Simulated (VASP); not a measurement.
CuAgS2: relaxation of cell and atoms with PBEsol

CuAgS2:

```
CELL_PARAMETERS angstrom
4.02427 0.00000 0.00000
-2.01213 3.48512 0.00000
0.00000 0.00000 6.61904
ATOMIC_POSITIONS crystal
Cu 0.33333 0.66667 0.49721
Ag 0.66667 0.33333 0.99928
S 0.33333 0.66667 0.11774
S 0.66667 0.33333 0.63376
```

The cell was built by a generator and needn't be a form met in nature.

```
Program                : VASP 6.6.1
Task                   : relaxation of cell and atoms
Functional             : PBEsol
Potentials or basis    : VASP PAW PBE potentials, release 64 (Cu, Ag, S)
Cutoff                 : 600 eV
k mesh                 : 8 × 8 × 4
Occupations            : gaussian, width 0.05 eV
Spin                   : no spin polarisation
Further INCAR settings : ALGO = Normal; EDIFF = 1e-07; IBRION = 2; EDIFFG = -0.01; NSW = 60; ISIF = 3
```

```json
{"Relaxed volume": "18.95 Å³/atom", "Relaxed cell": "a = 3.645 Å, b = 3.645 Å, c = 6.586 Å, α = 90.00°, β = 90.00°, γ = 120.00°", "Space group after relaxing (to 0.05 Å)": "P3m1 (No. 156)", "Energy gained by relaxing": "221.6 meV/atom", "Ionic steps": "19", "Pressure after relaxing": "0.0 GPa", "Largest force after relaxing": "0.005 eV/Å", "Band gap on the k mesh": "none (metal or under the smearing width)"}
```

Forces in eV/Å, atoms in the order of the input:
```
Cu   0.000  0.000  0.000
Ag   0.000  0.000  0.005
S    0.000  0.000  0.000
S    0.000  0.000 -0.005
```

Step by step:
```csv
step,energy change (eV),largest force (eV/Å),pressure (GPa),volume (Å³)
1,0.0000,1.2626,-8.62,92.83
2,-0.6025,1.5750,1.35,77.04
3,-0.6030,1.5957,1.91,76.52
4,-0.7823,0.8337,1.70,75.85
5,-0.8210,0.5483,1.97,75.41
6,-0.8458,0.2676,-1.49,78.27
7,-0.8470,0.3155,-0.93,77.74
8,-0.8611,0.1877,-0.56,77.19
9,-0.8705,0.2420,0.11,76.21
10,-0.8763,0.1798,0.08,76.18
11,-0.8807,0.2074,-0.05,76.13
12,-0.8847,0.1292,-0.10,76.02
13,-0.8857,0.1123,-0.14,75.92
14,-0.8865,0.0256,0.16,75.64
15,-0.8865,0.0317,0.13,75.68
16,-0.8866,0.0138,-0.08,75.87
17,-0.8866,0.0110,-0.03,75.81
18,-0.8866,0.0105,-0.02,75.80
19,-0.8866,0.0052,0.01,75.79
```

Final structure:
```xyz
4
Lattice="3.6452 0.0000 0.0000 -1.8226 3.1568 0.0000 0.0000 0.0000 6.5860" Properties=species:S:1:pos:R:3 pbc="T T T"
Cu    0.0000    2.1046    3.2476
Ag    1.8226    1.0523    6.4474
S     0.0000    2.1046    1.0690
S     1.8226    1.0523    4.0412
```

Levels at points of the mesh, in eV from the Fermi level:
```csv
k point,band 14,band 15,band 16,band 17,band 18,band 19,band 20,band 21
"(0.00, 0.00, 0.00)",0.08,0.08,0.86,1.22,1.22,2.58,5.02,6.81
"(0.50, 0.00, 0.00)",-2.22,-2.01,-1.43,-0.78,0.40,4.96,4.99,5.68
"(0.00, 0.00, 0.50)",-1.20,0.47,0.47,0.77,0.77,4.38,4.84,6.27
"(0.50, 0.00, 0.50)",-2.30,-1.20,-0.78,-0.68,-0.28,4.10,4.34,6.02
```

Wall time 11 min on 1 thread of AMD EPYC 9R45 96-Core Processor (Zen 5) (shared host), peak memory 0.27 GiB.

Caveat: the volume moved by over 15 % at a fixed basis, so the end points are rough; the PAW data sets were made with another functional, which shifts forces and pressure a little; the run has no spin polarisation. With open d or f shells a metallic result of PBEsol can be an artefact of self-interaction; +U or a hybrid may open a gap.
